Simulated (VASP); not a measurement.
Method: PBE GGA, VASP's PBE PAW potentials (set 64) (plane waves; VASP).

The input files of a VASP run:

### KPOINTS
```
Automatic mesh
0
Gamma
1 1 1
0 0 0
```

INCAR:
```
# general
SYSTEM = CaMg31O32
PREC   = Normal
ENCUT  = 400
LREAL  = Auto
LASPH  = .TRUE.
ISYM   = 0
NELECT = 266.0

# electronic loop
EDIFF  = 1E-5
NELM   = 100
NELMIN = 4
ALGO   = Fast

# smearing
ISMEAR = 0
SIGMA  = 0.05

# functional
GGA    = PE

# ions
IBRION = 2
NSW    = 60
ISIF   = 2
EDIFFG = -0.03

# output
LWAVE  = .FALSE.
LCHARG = .FALSE.
```

File POSCAR:
```
CaMg31O32
1
    8.4869590160     0.0000000000     0.0000000000
    0.0000000000     8.4869590160    -0.0000000000
   -0.0000000000    -0.0000000000     8.4869590160
Mg O Ca
31 32 1
Direct
  0.5000000000   0.0000000000   0.0000000000
  0.7500000000   0.2500000000   0.0000000000
  0.7500000000   0.0000000000   0.2500000000
  0.0000000000   0.0000000000   0.0000000000
  0.2500000000   0.2500000000   0.0000000000
  0.5000000000   0.5000000000   0.0000000000
  0.7500000000   0.7500000000   0.0000000000
  0.2500000000   0.0000000000   0.2500000000
  0.4971150000   0.2448860000   0.2550740000
  0.7487060000   0.4985600000   0.2518000000
  0.5000000000   0.0000000000   0.5000000000
  0.7532020000   0.2477670000   0.5056790000
  0.7500000000   0.0000000000   0.7500000000
  0.0000000000   0.5000000000   0.0000000000
  0.2500000000   0.7500000000   0.0000000000
  0.0000000000   0.2500000000   0.2500000000
  0.2463090000   0.5026630000   0.2513950000
  0.5010010000   0.7512370000   0.2477060000
  0.0000000000   0.0000000000   0.5000000000
  0.2547160000   0.2490520000   0.5006190000
  0.7445650000   0.7479980000   0.4992230000
  0.2500000000   0.0000000000   0.7500000000
  0.5021870000   0.2450210000   0.7500740000
  0.7463280000   0.5042800000   0.7494440000
  0.0000000000   0.7500000000   0.2500000000
  0.0000000000   0.5000000000   0.5000000000
  0.2521880000   0.7547220000   0.4979510000
  0.0000000000   0.2500000000   0.7500000000
  0.2553360000   0.4962920000   0.7554160000
  0.5042320000   0.7488460000   0.7551470000
  0.0000000000   0.7500000000   0.7500000000
  0.7500000000   0.2500000000   0.2500000000
  0.0000000000   0.5000000000   0.2500000000
  0.0000000000   0.2500000000   0.5000000000
  0.2500000000   0.2500000000   0.2500000000
  0.4986660000   0.4980460000   0.2501570000
  0.7500000000   0.7500000000   0.2500000000
  0.0000000000   0.0000000000   0.2500000000
  0.4949630000   0.2444420000   0.4958720000
  0.7505540000   0.5055500000   0.5047190000
  0.0000000000   0.7500000000   0.5000000000
  0.7500000000   0.2500000000   0.7500000000
  0.0000000000   0.5000000000   0.7500000000
  0.0000000000   0.2500000000   0.0000000000
  0.2500000000   0.7500000000   0.2500000000
  0.5000000000   0.0000000000   0.2500000000
  0.2513970000   0.4972140000   0.5020760000
  0.5012560000   0.7522670000   0.5004790000
  0.7500000000   0.0000000000   0.5000000000
  0.2500000000   0.2500000000   0.7500000000
  0.5014420000   0.5055630000   0.7519670000
  0.7500000000   0.7500000000   0.7500000000
  0.0000000000   0.0000000000   0.7500000000
  0.5000000000   0.2500000000   0.0000000000
  0.7500000000   0.5000000000   0.0000000000
  0.0000000000   0.7500000000   0.0000000000
  0.2500000000   0.0000000000   0.5000000000
  0.2500000000   0.7500000000   0.7500000000
  0.5000000000   0.0000000000   0.7500000000
  0.2500000000   0.5000000000   0.0000000000
  0.5000000000   0.7500000000   0.0000000000
  0.7500000000   0.0000000000   0.0000000000
  0.2500000000   0.0000000000   0.0000000000
  0.4993690000   0.4967270000   0.5045810000
```

POTCAR, in this order: Mg O Ca_sv (PBE.64 set). Program: vasp_gam.

The run wrote:

### OSZICAR
```
       N       E                     dE             d eps       ncg     rms          rms(c)
DAV:   1     0.248789832804E+04    0.24879E+04   -0.12913E+05   340   0.127E+03
DAV:   2    -0.123313669720E+03   -0.26112E+04   -0.24930E+04   472   0.340E+02
DAV:   3    -0.410315203951E+03   -0.28700E+03   -0.28512E+03   400   0.122E+02
DAV:   4    -0.417066742223E+03   -0.67515E+01   -0.67366E+01   424   0.194E+01
DAV:   5    -0.417174066111E+03   -0.10732E+00   -0.10727E+00   432   0.216E+00    0.408E+01
RMM:   6    -0.364824094938E+03    0.52350E+02   -0.24126E+02   332   0.314E+01    0.121E+01
RMM:   7    -0.365331776615E+03   -0.50768E+00   -0.15560E+01   336   0.737E+00    0.811E+00
RMM:   8    -0.364973655925E+03    0.35812E+00   -0.18190E+00   336   0.409E+00    0.981E-01
RMM:   9    -0.364996629446E+03   -0.22974E-01   -0.31812E-01   349   0.122E+00    0.533E-01
RMM:  10    -0.365002756411E+03   -0.61270E-02   -0.11388E-01   345   0.715E-01    0.353E-01
RMM:  11    -0.365003012797E+03   -0.25639E-03   -0.17190E-02   390   0.272E-01    0.180E-01
RMM:  12    -0.365003963910E+03   -0.95111E-03   -0.15092E-02   358   0.272E-01    0.176E-01
RMM:  13    -0.365003279664E+03    0.68425E-03   -0.30488E-03   400   0.117E-01    0.590E-02
RMM:  14    -0.365003428049E+03   -0.14839E-03   -0.22170E-03   403   0.951E-02    0.495E-02
RMM:  15    -0.365003395984E+03    0.32065E-04   -0.50950E-04   439   0.443E-02    0.893E-03
RMM:  16    -0.365003420189E+03   -0.24205E-04   -0.24881E-04   441   0.272E-02    0.148E-02
RMM:  17    -0.365003422913E+03   -0.27243E-05   -0.86249E-05   316   0.145E-02
   1 F= -.36500342E+03 E0= -.36500342E+03  d E =-.365003E+03
       N       E                     dE             d eps       ncg     rms          rms(c)
DAV:   1    -0.365072069359E+03   -0.68649E-01   -0.27368E+02   352   0.450E+01    0.262E+00
RMM:   2    -0.365691246608E+03   -0.61918E+00   -0.74759E+00   338   0.630E+00    0.119E+00
RMM:   3    -0.365697422696E+03   -0.61761E-02   -0.59144E-01   346   0.187E+00    0.880E-01
RMM:   4    -0.365671497560E+03    0.25925E-01   -0.18713E-01   344   0.100E+00    0.244E-01
RMM:   5    -0.365672752688E+03   -0.12551E-02   -0.30217E-02   405   0.375E-01    0.156E-01
RMM:   6    -0.365673457121E+03   -0.70443E-03   -0.13700E-02   411   0.224E-01    0.134E-01
RMM:   7    -0.365673324336E+03    0.13279E-03   -0.36407E-03   432   0.113E-01    0.610E-02
RMM:   8    -0.365673459470E+03   -0.13513E-03   -0.17302E-03   458   0.782E-02    0.476E-02
RMM:   9    -0.365673458191E+03    0.12794E-05   -0.70873E-04   470   0.475E-02    0.149E-02
RMM:  10    -0.365673486853E+03   -0.28662E-04   -0.29262E-04   460   0.258E-02    0.141E-02
RMM:  11    -0.365673493713E+03   -0.68594E-05   -0.96124E-05   342   0.145E-02
   2 F= -.36567349E+03 E0= -.36567349E+03  d E =-.670071E+00
       N       E                     dE             d eps       ncg     rms          rms(c)
DAV:   1    -0.365674306411E+03   -0.81956E-03   -0.16987E+00   392   0.347E+00    0.197E-01
RMM:   2    -0.365676968143E+03   -0.26617E-02   -0.35688E-02   337   0.450E-01    0.856E-02
RMM:   3    -0.365676920561E+03    0.47582E-04   -0.28856E-03   344   0.132E-01    0.575E-02
RMM:   4    -0.365676833498E+03    0.87064E-04   -0.11017E-03   344   0.701E-02    0.153E-02
RMM:   5    -0.365676848162E+03   -0.14664E-04   -0.20200E-04   381   0.266E-02    0.105E-02
RMM:   6    -0.365676853530E+03   -0.53676E-05   -0.66845E-05   272   0.128E-02
   3 F= -.36567685E+03 E0= -.36567685E+03  d E =-.673431E+00
       N       E                     dE             d eps       ncg     rms          rms(c)
DAV:   1    -0.365731543005E+03   -0.54695E-01   -0.11284E+01   344   0.975E+00    0.589E-01
RMM:   2    -0.365756363777E+03   -0.24821E-01   -0.30701E-01   333   0.150E+00    0.289E-01
RMM:   3    -0.365755933573E+03    0.43020E-03   -0.21325E-02   360   0.408E-01    0.215E-01
RMM:   4    -0.365754853300E+03    0.10803E-02   -0.95200E-03   353   0.237E-01    0.804E-02
RMM:   5    -0.365754808538E+03    0.44762E-04   -0.12529E-03   430   0.757E-02    0.522E-02
RMM:   6    -0.365754845977E+03   -0.37439E-04   -0.14075E-03   400   0.714E-02    0.486E-02
RMM:   7    -0.365754807213E+03    0.38764E-04   -0.36320E-04   403   0.399E-02    0.130E-02
RMM:   8    -0.365754831676E+03   -0.24463E-04   -0.22314E-04   406   0.297E-02    0.235E-02
RMM:   9    -0.365754823461E+03    0.82158E-05   -0.67541E-05   341   0.155E-02
   4 F= -.36575482E+03 E0= -.36575482E+03  d E =-.779699E-01
       N       E                     dE             d eps       ncg     rms          rms(c)
DAV:   1    -0.365757483864E+03   -0.26522E-02   -0.12327E+00   360   0.322E+00    0.195E-01
RMM:   2    -0.365760215524E+03   -0.27317E-02   -0.33780E-02   335   0.496E-01    0.957E-02
RMM:   3    -0.365760176865E+03    0.38658E-04   -0.24078E-03   364   0.136E-01    0.718E-02
RMM:   4    -0.365760061862E+03    0.11500E-03   -0.10983E-03   365   0.800E-02    0.276E-02
RMM:   5    -0.365760057934E+03    0.39282E-05   -0.16244E-04   398   0.260E-02    0.174E-02
RMM:   6    -0.365760063813E+03   -0.58798E-05   -0.17596E-04   387   0.247E-02    0.170E-02
RMM:   7    -0.365760059941E+03    0.38724E-05   -0.51635E-05   320   0.143E-02
   5 F= -.36576006E+03 E0= -.36576006E+03  d E =-.832064E-01
       N       E                     dE             d eps       ncg     rms          rms(c)
DAV:   1    -0.365765386369E+03   -0.53226E-02   -0.25755E+00   340   0.472E+00    0.249E-01
RMM:   2    -0.365770217017E+03   -0.48306E-02   -0.58631E-02   333   0.673E-01    0.107E-01
RMM:   3    -0.365770080133E+03    0.13688E-03   -0.35919E-03   341   0.181E-01    0.757E-02
RMM:   4    -0.365769897463E+03    0.18267E-03   -0.13456E-03   346   0.869E-02    0.185E-02
RMM:   5    -0.365769904687E+03   -0.72237E-05   -0.15417E-04   394   0.294E-02    0.105E-02
RMM:   6    -0.365769909830E+03   -0.51437E-05   -0.63523E-05   312   0.148E-02
   6 F= -.36576991E+03 E0= -.36576991E+03  d E =-.984989E-02
       N       E                     dE             d eps       ncg     rms          rms(c)
DAV:   1    -0.365770017997E+03   -0.11331E-03   -0.66830E-01   368   0.240E+00    0.127E-01
RMM:   2    -0.365771272081E+03   -0.12541E-02   -0.15189E-02   334   0.341E-01    0.542E-02
RMM:   3    -0.365771242578E+03    0.29503E-04   -0.95618E-04   347   0.929E-02    0.385E-02
RMM:   4    -0.365771198982E+03    0.43596E-04   -0.36736E-04   356   0.450E-02    0.936E-03
RMM:   5    -0.365771202570E+03   -0.35887E-05   -0.56409E-05   310   0.161E-02
   7 F= -.36577120E+03 E0= -.36577120E+03  d E =-.111426E-01
       N       E                     dE             d eps       ncg     rms          rms(c)
DAV:   1    -0.365772362539E+03   -0.11636E-02   -0.69671E-01   360   0.240E+00    0.125E-01
RMM:   2    -0.365773635988E+03   -0.12734E-02   -0.14933E-02   332   0.335E-01    0.558E-02
RMM:   3    -0.365773611097E+03    0.24892E-04   -0.91710E-04   353   0.885E-02    0.409E-02
RMM:   4    -0.365773560511E+03    0.50586E-04   -0.35392E-04   353   0.458E-02    0.127E-02
RMM:   5    -0.365773561250E+03   -0.73959E-06   -0.49993E-05   287   0.152E-02
   8 F= -.36577356E+03 E0= -.36577356E+03  d E =-.235868E-02
```

File OUTCAR:
```
------------------------ aborting loop because EDIFF is reached ----------------------------------------
  FORCE on cell =-STRESS in cart. coord.  units (eV):
  Direction    XX          YY          ZZ          XY          YZ          ZX
  --------------------------------------------------------------------------------------
  Total       25.9979792     25.9983187     25.9779261      0.0012756     -0.0001164      0.0135259
  in kB       68.1387024     68.1395922     68.0861448      0.0033432     -0.0003051      0.0354504
  external PRESSURE =      68.1214798 kB  Pullay stress =       0.0000000 kB
  volume of cell :      611.30
      direct lattice vectors                 reciprocal lattice vectors
     8.486959016  0.000000000  0.000000000     0.117827834  0.000000000  0.000000000
     0.000000000  8.486959016  0.000000000     0.000000000  0.117827834  0.000000000
     0.000000000  0.000000000  8.486959016     0.000000000  0.000000000  0.117827834
  FREE ENERGIE OF THE ION-ELECTRON SYSTEM (eV)
  ---------------------------------------------------
  free  energy   TOTEN  =      -365.7735612501 eV

  energy  without entropy=     -365.7735612501  energy(sigma->0) =     -365.77356125

 reached required accuracy - stopping structural energy minimisation
```
(Selected blocks of OUTCAR.)

**CONTCAR**
```
CaMg31O32
   1.00000000000000
     8.4869590160000001    0.0000000000000000    0.0000000000000000
     0.0000000000000000    8.4869590160000001    0.0000000000000000
     0.0000000000000000    0.0000000000000000    8.4869590160000001
  Mg              O               Ca
    31    32     1
Direct
     0.5000935094292410    0.9997887567481121    0.0003622020879922
     0.7503700216368890    0.2496516667386902    0.0003838622331613
     0.7503274087256536    0.0000633378049082    0.2499176160086518
     0.0000132934532522    0.0000216947152143    0.0000790335155517
     0.2496588187604424    0.2495123075203043    0.0004678424087897
     0.5000725997939609    0.4996545745779246    0.0008987332109062
     0.7505505005186937    0.7503711611571074    0.0006198121585968
     0.2493835668632980    0.9996730306266257    0.2497419204358034
     0.4998033440739177    0.2466130480778005    0.2476714656720427
     0.7528703722286436    0.4997828620026882    0.2478598933663929
     0.5000857508801868    0.9995858492482854    0.5001843658106093
     0.7530283924011053    0.2468926802232816    0.5006051967864684
     0.7507155472691974    0.9998576810743796    0.7506802487631362
     0.9999952110806023    0.5000160423809225    0.0005006780995851
     0.2495919304514215    0.7502595837539832    0.0004215853477143
     0.9998884142625022    0.2497231833324363    0.2500707686868311
     0.2468288454909940    0.4998499072562005    0.2477098204447564
     0.4998801986016449    0.7525533644515127    0.2473632233085247
     0.0000594930086576    0.9998615697053294    0.5001242625341646
     0.2469064248104810    0.2466517275309821    0.5004534756917920
     0.7529290179909112    0.7529471217380859    0.5002559357712486
     0.2497893697971440    0.9998803760534783    0.7506549054196749
     0.5002750930267961    0.2465372127742849    0.7534559506188702
     0.7529818417362725    0.5002202521470820    0.7537498988270868
     0.9998586700034033    0.7501984211272122    0.2499445982057623
     0.0000508844419396    0.5001761994363996    0.5008242271231187
     0.2473751048612710    0.7527114565162241    0.5003063353798958
     0.0002021444801962    0.2497702704381861    0.7507522468673129
     0.2474803284103120    0.4999350992810113    0.7536910453030973
     0.5002207900167315    0.7528670481387673    0.7536481048103121
     0.0003549120960119    0.7503159100417029    0.7504938132525124
     0.7497340788259702    0.2501030640473630    0.2508799285928541
     0.9998203616712459    0.4999755359092520    0.2486930709202197
     0.0000714777358950    0.2480468057880706    0.5005523465210744
     0.2499324108029625    0.2499686776790561    0.2505919485570365
     0.4997987362405259    0.4995287980344736    0.2384292560685957
     0.7497563701799688    0.7496523224055663    0.2505243989295358
     0.9998085918556673    0.9999397919362072    0.2498082932194952
     0.5000882200733496    0.2370237665880171    0.5005977269916809
     0.7624928245630799    0.5000758320970328    0.5007963221344144
     0.0001624036598169    0.7518440034263936    0.5002519161711724
     0.7499273796937627    0.2501800151596119    0.7502455189684201
     0.0002882782545657    0.5000867261303723    0.7524598265064522
     0.9999083848023987    0.2497672005621175    0.0002597293988605
     0.2500101471872712    0.7496370807832556    0.2504709807521553
     0.4999137138920813    0.9997282101354558    0.2483896778421169
     0.2376116248181064    0.4998958591714751    0.5006846058513527
     0.5000248706818313    0.7619996349548939    0.5002516602565242
     0.7520028961506414    0.9997468127266582    0.5002257437170560
     0.2505920382981299    0.2500308018051452    0.7503342877420809
     0.5002445074057223    0.4999519655956600    0.7633500084828737
     0.7501344371734709    0.7499246504803898    0.7503008041745579
     0.0002765751241233    0.0000046765036039    0.7504306068337682
     0.5001084782385513    0.2477985640907915    0.0006180639135943
     0.7518980089180833    0.4999046701422212    0.0007670663738512
     0.0000965029332164    0.7502591806577438    0.0002059870401878
     0.2481607068623980    0.9997076508152759    0.5002005481155029
     0.2504585647175505    0.7497081260405720    0.7502074959034074
     0.5002319805487534    0.9995498505646546    0.7522672343512213
     0.2481262720168154    0.4999069167150874    0.0006643419550125
     0.5000852399730267    0.7517249208471818    0.0005705410405407
     0.7504925431872089    0.0001471550044521    0.0003957152116957
     0.2496100561514265    0.9998724714257919    0.0001768072406780
     0.5000215167606002    0.4994978651570441    0.5008834720716543
```

At this cut-off the stress carries a Pulay error, which pulls relaxed volumes low. The cell is charged, with a uniform compensating background. The supercell is sampled at Γ alone, which is coarse: total energies, pressure and levels can be off, energies of defects by several tenths of an eV.

The cell is a supercell with a defect, built from MgO (rock salt): Ca_Mg, charge -2. Ca has the same valence as Mg, so the two extra electrons fill the bottom of the conduction band, spread over the cell, and not a level bound to the defect. The energy, relaxation and pressure are those of this filled band state, not of a true -2 charge state of the defect. The run is not spin-polarised, so no state with unpaired spins was tried.
